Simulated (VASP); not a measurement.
# SbP with BLYP + D3(BJ): from relaxation to properties, part 2 of 4

Aim: relax SbP, then compute properties on the relaxed cell. The cell is invented: it takes the structure of COD entry 9001315, SbAs (space group 166 there), with some of its atoms replaced by other elements, volume scaled by an estimate. It may not be a known or stable phase.

VASP 6.6.1; BLYP with D3(BJ); plane waves and PAW (Sb, P); invented cell.

Still holding for the runs below: The k-mesh is coarse for a metal.

So far. Step 2 (Full relaxation (BLYP + D3(BJ))): It ends with forces that vanish by symmetry and a pressure of 0.07 GPa. Step 3 (Second relaxation): It ends with forces that vanish by symmetry and a pressure of -0.03 GPa. The volume moved by only 0.15 %, so the volume is settled. The relaxed cell has a = 3.963, c = 9.685 Å (conventional setting).

### 4. Single point with fields (BLYP + D3(BJ))

A single point on the relaxed cell gives a clean self-consistent state, with density, ELF and potential written out.

INCAR

```
SYSTEM = SbP
PREC = Accurate
ENCUT = 400
EDIFF = 1E-06
NELM = 100
ISMEAR = 0
SIGMA = 0.05
LREAL = .FALSE.
ALGO = Normal
GGA = B5
ALDAX = 1
AGGAX = 1
AGGAC = 1
ALDAC = 0
IVDW = 12
VDW_S6 = 1
VDW_S8 = 2.6996
VDW_A1 = 0.4298
VDW_A2 = 4.2359
LORBIT = 11
LWAVE = .FALSE.
LCHARG = .TRUE.
ISIF = 2
LELF = .TRUE.
LVHAR = .TRUE.
```

POSCAR

```
SbP
1.0
    1.9815524915      1.1440496846      3.2284667038
   -1.9815524915      1.1440496846      3.2284667038
    0.0000000000     -2.2880993691      3.2284667038
Sb P
1 1
Direct
    0.5000000000      0.5000000000      0.5000000000
    0.0000000000      0.0000000000      0.0000000000
```

KPOINTS

```
Automatic mesh
0
Gamma
6 6 6
0 0 0
```

PAW data sets: Sb and P (PBE family, release 64).

Run with:

```bash
$ mpirun -np 1 vasp_std
```

The program printed:

```text
[... set-up lines as in an earlier step ...]
 entering main loop
       N       E                     dE             d eps       ncg     rms          rms(c)
DAV:   1     0.263899626414E+02    0.26390E+02   -0.34206E+03   576   0.715E+02
DAV:   2    -0.654820955452E+01   -0.32938E+02   -0.32593E+02   854   0.114E+02
DAV:   3    -0.779015234717E+01   -0.12419E+01   -0.12394E+01   745   0.248E+01
DAV:   4    -0.779860264769E+01   -0.84503E-02   -0.84449E-02   747   0.234E+00
DAV:   5    -0.779865300318E+01   -0.50355E-04   -0.50351E-04   711   0.160E-01    0.391E+00
DAV:   6    -0.753756792797E+01    0.26109E+00   -0.11739E+00   594   0.488E+00    0.237E+00
DAV:   7    -0.754680894855E+01   -0.92410E-02   -0.10685E-01   619   0.207E+00    0.113E+00
DAV:   8    -0.754902066745E+01   -0.22117E-02   -0.12364E-02   621   0.650E-01    0.355E-01
DAV:   9    -0.754926295799E+01   -0.24229E-03   -0.35585E-03   634   0.386E-01    0.786E-02
DAV:  10    -0.754926557707E+01   -0.26191E-05   -0.17354E-04   672   0.106E-01    0.354E-02
DAV:  11    -0.754928348083E+01   -0.17904E-04   -0.41511E-05   605   0.555E-02    0.965E-03
DAV:  12    -0.754928304426E+01    0.43657E-06   -0.29890E-06   497   0.108E-02
   1 F= -.96940436E+01 E0= -.96929213E+01  d E =-.224465E-02
```

Wall time 12 s (1 MPI rank of Intel Xeon 6975P-C (Granite Rapids), shared host); peak memory 0.16 GiB.

OUTCAR, selected parts (step 4):

```text
  LATTYP: Found a trigonal (rhomboedric) cell.
 ALAT       =     3.9570692709
 COS(alpha) =     0.4984735382

The static configuration has the point symmetry D_3d.

 Found     32 irreducible k-points:

   NELECT =      10.0000    total number of electrons

 E-fermi :   8.9928

 k-point     1 :       0.0000    0.0000    0.0000
  band No.  band energies     occupation
      1      -5.3313      2.00000
      2       4.5923      2.00000
      3       6.5764      2.00000
      4       6.5764      2.00000
      5       6.6048      2.00000
      6      12.6155      0.00000
      7      12.6266      0.00000
      8      12.6266      0.00000
      9      13.8558      0.00000

 k-point     2 :       0.1667   -0.0000    0.0000
  band No.  band energies     occupation
      1      -4.9681      2.00000
      2       2.7880      2.00000
      3       6.6358      2.00000
      4       6.6586      2.00000
      5       7.6890      2.00000
      6      11.1348      0.00000
      7      11.1376      0.00000
      8      11.5776      0.00000
      9      14.1722      0.00000

 Edisp (eV)   -2.14476

  Total      -0.00798    -0.00798    -0.01000     0.00000    -0.00000     0.00000
  in kB      -0.29125    -0.29125    -0.36481     0.00000    -0.00000     0.00000
  external pressure =       -0.32 kB  Pullay stress =        0.00 kB

  energy-cutoff  :      400.00
  volume of cell :       43.91
      direct lattice vectors                 reciprocal lattice vectors
     1.981552492  1.144049685  3.228466704     0.252327406  0.145681319  0.103248187
    -1.981552492  1.144049685  3.228466704    -0.252327406  0.145681319  0.103248187
     0.000000000 -2.288099369  3.228466704     0.000000000 -0.291362637  0.103248187

 POSITION                                       TOTAL-FORCE (eV/Angst)
 -----------------------------------------------------------------------------------
      0.00000      0.00000      4.84270        -0.000000      0.000000      0.000000
      0.00000      0.00000      0.00000         0.000000     -0.000000     -0.000000
 -----------------------------------------------------------------------------------
    total drift:                                0.000000      0.000000      0.000000

  FREE ENERGIE OF THE ION-ELECTRON SYSTEM (eV)
  ---------------------------------------------------
  free  energy   TOTEN  =        -9.6940436251 eV

  energy  without entropy=       -9.6917989725  energy(sigma->0) =       -9.69292130

[... 6 parts as in an earlier step ...]

[... 6 further parts left out ...]
```

Numbers from this step:

```
SCF cycles : 12
pressure   : -0.03158 GPa
```

Valence electrons inside each PAW sphere by angular momentum. Sphere charges, by row:

```tsv
atom	s (e)	p (e)	d (e)	tot (e)
Sb1	1.262	1.052	0.061	2.375
P2	1.105	1.366	0	2.471
```

Valence density in the ac plane of the cell as run, not the conventional one, at fractional y = 0.000, with atoms of P within 0.2 Å of it. It is the smooth field of the valence electrons, not physical close to the nuclei.

Ten even steps from '0' (-0.17 e/Å³) to '9' (0.69 e/Å³), each cell a mean:
```
24996432334797
88996433233579
89986433233356
56665433323334
34444333222333
33333332233322
22333322333333
33322223334443
43332233345555
75433233356888
98543323357999
69864323347984
05975332346982
```
Columns run along a (4.0 Å), rows up along c (4.0 Å). Atoms in or near the plane, at fractional coordinates: P at (0.00, 0.00).

Electrostatic potential energy in the ac plane of the cell as run, not the conventional one, at fractional y = 0.000, with atoms of P within 0.2 Å of it. With pseudopotentials it is smooth inside the atoms' cores, unlike the true potential.

Ten even steps from '0' (-86 eV) to '9' (1 eV), each cell a mean:
```
00279999999851
21379999999985
76789999999999
99999999999999
99999999999999
99999999999999
99999999999999
99999999999999
99999999999999
89999999999877
58999999998643
03799999998510
00489999999620
```
Columns run along a (4.0 Å; values clipped at the 3rd and 97th percentile), rows up along c (4.0 Å). Atoms in or near the plane, at fractional coordinates: P at (0.00, 0.00).

ELF in the ac plane of the cell as run, not the conventional one, at fractional y = 0.000, with atoms of P within 0.2 Å of it. It is the smooth field of the valence electrons, not physical close to the nuclei.

Ten even steps from '_' (0.10) to '@' (0.80), each cell a mean:
```
==++%%@@%%++..____::**@@@@##
%%##@@@@@@**::____..==##@@@@
@@@@@@@@@@**--..____..==##@@
%%@@@@@@##++::..........--++
--++****++--..____....____..
__..::--::..________..______
______....________..::::..__
..______..______..--==++==--
++--............::++##%%%%##
@@##++::..__....--##@@@@@@@@
@@@@%%++::____..--##@@@@@@@@
**%%@@%%==..____::**@@@@##++
::++@@@@##::____..++%%@@##--
```
Columns run along a (4.0 Å), rows up along c (4.0 Å). Atoms in or near the plane, at fractional coordinates: P at (0.00, 0.00).

In this run the pressure is -0.03 GPa, small enough to go on.

### 5. Band structure (BLYP + D3(BJ))

Levels along the symmetry lines show where the bands peak and cross; KPOINTS_OPT computes them in the converged potential.

Changes to INCAR since step 4:

```diff
@@ -21,5 +21,2 @@
 LWAVE = .FALSE.
-LCHARG = .TRUE.
-ISIF = 2
-LELF = .TRUE.
-LVHAR = .TRUE.
+LCHARG = .FALSE.
```

POSCAR is that of step 4.

KPOINTS is that of step 4.

KPOINTS_OPT

```
Line mode
16
Line-mode
Reciprocal
  0.00000000   0.00000000   0.00000000 GAMMA
  0.50000000   0.00000000   0.00000000 L

  0.50000000   0.00000000   0.00000000 L
  0.50000000   0.25038217  -0.25038217 B1

  0.74961783   0.50000000   0.25038217 B
  0.50000000   0.50000000   0.50000000 Z

  0.50000000   0.50000000   0.50000000 Z
  0.00000000   0.00000000   0.00000000 GAMMA

  0.00000000   0.00000000   0.00000000 GAMMA
  0.37519109   0.00000000  -0.37519109 X

  0.62480891   0.37519109   0.00000000 Q
  0.50000000   0.50000000   0.00000000 F

  0.50000000   0.50000000   0.00000000 F
  0.62480891   0.62480891   0.25038217 P1

  0.62480891   0.62480891   0.25038217 P1
  0.50000000   0.50000000   0.50000000 Z

  0.50000000   0.00000000   0.00000000 L
  0.74961783   0.37519109   0.37519109 P
```

Run with:

```bash
$ mpirun -np 1 vasp_std
```

The program printed:

```text
[... set-up lines as in an earlier step ...]
 entering main loop
       N       E                     dE             d eps       ncg     rms          rms(c)
[... 12 cycles as in an earlier step ...]
   1 F= -.96940436E+01 E0= -.96929213E+01  d E =-.224465E-02
 Start KPOINTS_OPT (optional k-point list driver)
k-point batch [1-32\144]
       N       E                     dE             ncg
DAV:   1     0.208653939435E+04   -0.49420E+04      576
DAV:   2     0.110962677714E+04   -0.97691E+03      939
DAV:   3     0.106901188536E+04   -0.40615E+02      712
DAV:   4     0.106867162200E+04   -0.34026E+00      769
DAV:   5     0.106866904889E+04   -0.25731E-02      705
DAV:   6     0.106866900130E+04   -0.47591E-04      784
DAV:   7     0.106866900040E+04   -0.89412E-06      739
[...]
k-point batch [129-144\144]
       N       E                     dE             ncg
DAV:   1     0.586837569357E+04   -0.38274E+04      288
DAV:   2     0.540453955976E+04   -0.46384E+03      462
DAV:   3     0.539127699758E+04   -0.13263E+02      325
DAV:   4     0.539117677714E+04   -0.10022E+00      348
DAV:   5     0.539117576175E+04   -0.10154E-02      339
DAV:   6     0.539117574616E+04   -0.15595E-04      366
DAV:   7     0.539117574591E+04   -0.24550E-06      306
```

Run time: 17 s. Hardware: 1 MPI rank; peak memory 0.17 GiB.

OUTCAR, selected parts (step 5):

```text
   NELECT =      10.0000    total number of electrons

 E-fermi :   8.9928

 Edisp (eV)   -2.14476

[... 20 parts as in an earlier step ...]

[... 2 further parts left out ...]
```

Within 0.02 Å the cell has space group Fm-3m; at a tight tolerance a small distortion makes it R-3m. Spin-orbit coupling is off here; with elements this heavy it splits and shifts levels by tenths of an eV or more.

Electronic bands along the path, in eV, zero at the Fermi level; # counts the bands kept:

```tsv
point	#1	#2	#3	#4	#5	#6
Γ	-4.40	-2.42	-2.42	-2.39	3.62	3.63
0.47 of the way	-7.24	-2.28	-2.26	-0.90	1.35	1.35
L	-10.81	-1.67	-1.66	-0.67	-0.66	-0.21
0.53 of the way	-10.34	-4.69	-4.49	-0.74	-0.11	3.45
B1	-9.77	-6.03	-6.02	-0.54	0.28	4.96
jump to B	-9.77	-6.03	-6.02	-0.54	0.28	4.96
0.47 of the way	-10.33	-4.69	-4.49	-0.76	-0.14	3.42
Z	-10.80	-1.68	-1.68	-0.69	-0.69	-0.23
0.47 of the way	-7.75	-2.23	-2.23	-0.76	0.97	0.97
Γ	-4.40	-2.42	-2.42	-2.39	3.62	3.63
0.47 of the way	-7.68	-4.00	-1.45	-0.03	0.15	0.31
X	-9.65	-6.48	-3.94	-3.33	3.07	3.40
jump to Q	-9.65	-6.48	-3.94	-3.33	3.07	3.40
0.53 of the way	-8.46	-6.87	-4.42	-4.20	2.36	4.73
F	-7.95	-6.98	-4.57	-4.55	1.91	5.55
0.47 of the way	-8.46	-6.87	-4.44	-4.19	2.37	4.73
P1	-9.65	-6.48	-3.95	-3.33	3.05	3.40
0.47 of the way	-10.44	-4.71	-3.05	-2.24	1.22	2.03
Z	-10.80	-1.68	-1.68	-0.69	-0.69	-0.23
jump to L	-10.81	-1.67	-1.66	-0.67	-0.66	-0.21
0.47 of the way	-10.53	-4.30	-2.87	-2.04	0.94	1.74
P	-9.65	-6.48	-3.95	-3.33	3.05	3.40
```

Of the projections kept (Sb, P), the largest for each band there; the rest of the weight can lie on other orbitals:

```tsv
point	#1	#2	#3	#4	#5	#6
Γ	Sb 0.50	P 0.63	P 0.63	P 0.64	Sb 0.70	Sb 0.70
L	Sb 0.90	P 0.92	P 0.92	Sb 1.00	Sb 1.00	Sb 0.56
B1	Sb 0.96	Sb 0.52	Sb 0.52	P 0.77	Sb 0.85	P 0.73
B	Sb 0.96	Sb 0.52	Sb 0.52	P 0.77	Sb 0.85	P 0.73
Z	Sb 0.90	P 0.92	P 0.92	Sb 1.00	Sb 1.00	Sb 0.56
Γ	Sb 0.50	P 0.63	P 0.63	P 0.64	Sb 0.70	Sb 0.70
```

The electronic bands as a text plot (rows in eV, shown from -8.0 to 5.6 only; labels by their first letter):

```
    5.3 |                                        ***
    4.7 |            ****
    4.1 |                *                      *   *
    3.6 |*          *     *          **        *     *          *
    3.0 | *                         *         ***    ***       **
    2.4 |          *               *   *     **     * *
    1.9 |  *               *      *     *   *    ***   **     **
    1.3 |   *     *                        * *          **   **
    0.8 |    *              *    *       *  *                *
    0.2 |     *  *   *****      *        ***             ** *
   -0.4 |    ************ *******        *                ***
   -0.9 |   *    ****    *****   **     *  *              ***
   -1.5 |  *    **           **    *   * ****            * *
   -2.1 |******* *           * **** * ***    *          * * ***
   -2.6 |***      *         *      *****    *          * *  ** *
   -3.2 |         *        *            *    ***      * **    * *
   -3.8 |          *       *             **   ***   ****     * **
   -4.3 |*          *     *          **         ******
   -4.9 |           *     *         *      *            *     *
   -5.5 | *          *  **         *   *    **         *       *
   -6.0 |  *          ***               *     *       *
   -6.6 |                         *            **   **          *
   -7.2 |   *                            *       ***
   -7.7 |                        *        *       *
         Γ      L     B|B    Z       Γ        X|Q F  P    Z|L   P
```

There is no gap at this level.

### 6. Density of states (BLYP + D3(BJ))

A density of states needs more k-points than a total energy; ISMEAR = -5 takes tetrahedra, and LORBIT projects the states on the PAW spheres. The mesh is finer than in the run before.

Changes to INCAR since step 5:

```diff
@@ -5,3 +5,3 @@
 NELM = 100
-ISMEAR = 0
+ISMEAR = -5
 SIGMA = 0.05
@@ -22 +22,2 @@
 LCHARG = .FALSE.
+NEDOS = 2001
```

POSCAR is that of step 5.

KPOINTS

```
Automatic mesh
0
Gamma
9 9 9
0 0 0
```

Run with:

```bash
$ mpirun -np 1 vasp_std
```

The program printed:

```text
[... set-up lines as in an earlier step ...]
 entering main loop
       N       E                     dE             d eps       ncg     rms          rms(c)
DAV:   1     0.254809664250E+02    0.25481E+02   -0.33995E+03  1530   0.711E+02
DAV:   2    -0.654086675739E+01   -0.32022E+02   -0.31612E+02  2307   0.112E+02
DAV:   3    -0.778804899418E+01   -0.12472E+01   -0.12418E+01  1848   0.241E+01
DAV:   4    -0.779960025244E+01   -0.11551E-01   -0.11593E-01  1963   0.254E+00
DAV:   5    -0.779969990884E+01   -0.99656E-04   -0.99621E-04  1872   0.202E-01    0.390E+00
DAV:   6    -0.754485153705E+01    0.25485E+00   -0.13417E+00  1570   0.506E+00    0.233E+00
DAV:   7    -0.755802018065E+01   -0.13169E-01   -0.97583E-02  1656   0.206E+00    0.116E+00
DAV:   8    -0.755963124948E+01   -0.16111E-02   -0.75659E-03  1680   0.573E-01    0.336E-01
DAV:   9    -0.756080243735E+01   -0.11712E-02   -0.15153E-03  1723   0.310E-01    0.792E-02
DAV:  10    -0.756086939070E+01   -0.66953E-04   -0.76108E-05  1929   0.684E-02    0.288E-02
DAV:  11    -0.756084719956E+01    0.22191E-04   -0.29293E-05  1568   0.432E-02    0.248E-03
DAV:  12    -0.756086416183E+01   -0.16962E-04   -0.14401E-06   985   0.856E-03    0.189E-03
DAV:  13    -0.756086448067E+01   -0.31884E-06   -0.14136E-07   819   0.353E-03
   1 F= -.97056251E+01 E0= -.97056251E+01  d E =0.000000E+00
 -----------------------------------------------------------------------------
|                                                                             |
|           W    W    AA    RRRRR   N    N  II  N    N   GGGG   !!!           |
|           W    W   A  A   R    R  NN   N  II  NN   N  G    G  !!!           |
|           W    W  A    A  R    R  N N  N  II  N N  N  G       !!!           |
|           W WW W  AAAAAA  RRRRR   N  N N  II  N  N N  G  GGG   !            |
|           WW  WW  A    A  R   R   N   NN  II  N   NN  G    G                |
|           W    W  A    A  R    R  N    N  II  N    N   GGGG   !!!           |
|                                                                             |
|     Tetrahedron method does not include variations of the Fermi             |
|     occupations, so forces and stress will be inaccurate. We suggest        |
|     using a different smearing scheme ISMEAR = 1 or 2 for metals in         |
|     relaxations.                                                            |
|                                                                             |
 -----------------------------------------------------------------------------
```

The job ended after 21 s (1 MPI rank; peak memory 0.18 GiB).

From OUTCAR (step 6):

```text
   k-points           NKPTS =     85   k-points in BZ     NKDIM =     85   number of bands    NBANDS=      9

   NELECT =      10.0000    total number of electrons

 E-fermi :   8.7020

 k-point     1 :       0.0000    0.0000    0.0000
  band No.  band energies     occupation
      1      -5.3225      2.00000
      2       4.6068      2.00000
      3       6.5866      2.00000
      4       6.5866      2.00000
      5       6.6152      2.00000
      6      12.6225      0.00000
      7      12.6354      0.00000
      8      12.6354      0.00000
      9      13.8598      0.00000

 Edisp (eV)   -2.14476

  Total       0.09824     0.09824     0.11466     0.00000     0.00000    -0.00000
  in kB       3.58417     3.58417     4.18339     0.00000     0.00000    -0.00000
  external pressure =        3.78 kB  Pullay stress =        0.00 kB

 POSITION                                       TOTAL-FORCE (eV/Angst)
 -----------------------------------------------------------------------------------
      0.00000      0.00000      4.84270         0.000000      0.000000      0.000000
      0.00000      0.00000      0.00000        -0.000000     -0.000000     -0.000000
 -----------------------------------------------------------------------------------
    total drift:                                0.000000      0.000000      0.000000

  FREE ENERGIE OF THE ION-ELECTRON SYSTEM (eV)
  ---------------------------------------------------
  free  energy   TOTEN  =        -9.7056250615 eV

  energy  without entropy=       -9.7056250615  energy(sigma->0) =       -9.70562506

[... 6 parts as in an earlier step ...]

[... 10 further parts left out ...]
```

With tetrahedra the forces and stress of a metal are not exact derivatives of the energy.

This step gave:

```yaml
scf_cycles: 13
irreducible_k_points: 85
free_energy_toten: -9.706 eV
fermi_energy: 8.702 eV
pressure: 0.3784 GPa
dos_at_the_fermi_level: 0.1693 states/eV/cell
```

The density of states has structure finer than the step of the table below, so its rows give means over 0.5 eV, whole bins alone (the curve runs from -12.0 to 4.35 eV). Peaks (eV: height): total -2.11: 1.40, 0.94: 1.44, 2.94: 1.75, 3.83: 1.54; P p -2.11: 0.367, -0.90: 0.276, 2.94: 0.282, 4.10: 0.320; Sb p -3.98: 0.245, 0.94: 0.425, 2.94: 0.269, 3.75: 0.268; Sb s -11.11: 0.173, -9.79: 0.584, -0.95: 0.0994; P s -11.11: 0.469, -10.51: 0.483, -7.99: 0.122, 0.94: 0.0682.

States under -12.0 eV and over 4.3 eV are left out. The density of states by energy, zero at the Fermi level; means over each step; values in states/eV/cell:

```tsv
energy (eV)	total	P p	Sb p	Sb s	P s	Sb d
-11.5	0.754	0.00736	0.0201	0.129	0.236	0.00101
-11.0	1.08	0.00732	0.0290	0.144	0.397	0.00274
-10.5	0.520	0.00267	0.0137	0.0497	0.215	0.00186
-10.0	0.435	0.0187	0.00615	0.181	0.0414	3.8e-4
-9.5	0.948	0.0350	0.0125	0.408	0.102	0.00111
-9.0	0.708	0.0249	0.0139	0.265	0.118	0.00114
-8.5	0.584	0.0204	0.0133	0.201	0.119	0.00125
-8.0	0.497	0.0170	0.0113	0.167	0.115	0.00117
-7.5	0.319	0.0130	0.00856	0.101	0.0794	6.7e-4
-7.0	0.189	0.00883	0.00599	0.0573	0.0493	3.8e-4
-6.5	0.234	0.0219	0.0217	0.0428	0.0372	3.2e-4
-6.0	0.446	0.0629	0.0669	0.0295	0.0251	8.8e-4
-5.5	0.664	0.105	0.108	0.0247	0.0209	0.00212
-5.0	0.721	0.124	0.122	0.0183	0.0161	0.00303
-4.5	1.02	0.194	0.179	0.0144	0.0121	0.00491
-4.0	1.31	0.267	0.231	0.0159	0.0131	0.00724
-3.5	1.24	0.264	0.212	0.0201	0.0159	0.00884
-3.0	1.26	0.284	0.205	0.0257	0.0197	0.0114
-2.5	1.26	0.305	0.191	0.0320	0.0225	0.0137
-2.0	1.24	0.323	0.169	0.0385	0.0227	0.0169
-1.5	0.956	0.231	0.129	0.0517	0.0215	0.0145
-1.0	1.18	0.249	0.175	0.0906	0.0361	0.0173
-0.5	0.650	0.132	0.0970	0.0578	0.0311	0.00855
0.0	0.225	0.0330	0.0538	0.0120	0.00876	0.00272
0.5	0.831	0.0848	0.261	0.00784	0.0275	0.0102
1.0	1.23	0.147	0.354	0.0221	0.0585	0.0170
1.5	0.985	0.147	0.251	0.0276	0.0478	0.0163
2.0	0.927	0.160	0.207	0.0347	0.0412	0.0172
2.5	1.18	0.197	0.212	0.0401	0.0375	0.0347
3.0	1.43	0.241	0.224	0.0408	0.0325	0.0493
3.5	1.23	0.250	0.216	0.0355	0.0195	0.0303
4.0	1.46	0.311	0.241	0.0294	0.0144	0.0430
```

The finer mesh and the other smearing move the Fermi level by -0.29 eV from the 6×6×6 run, one measure of the sampling error in the zero of the bands above. Of the states within 0.3 eV of the Fermi level, the largest shares in the PAW spheres are Sb p 23 %, P p 15 % and Sb s 6 %. The rest lies in smaller channels or between the spheres.

(Part 2 of 4 ends here.)

[Lines on the potential files, build, host, timing and source positions are cut from VASP's logs without a mark.]

[Logs are printed without paths, hosts, clocks, repeated set-up lines and the standing remarks that a program may print on its own settings, such as how far it seeks lower states.]

[Hosts, paths, dates, database ids (printed as entryN), source tags and the programs' standing remarks are cut or masked in the printed files.]

[A measured line is paired with the nearest computed mode of its activity, which favours agreement.]

[In band tables of VASP the shares of atoms and orbitals are scaled to a sum of 1 inside the atoms' spheres.]
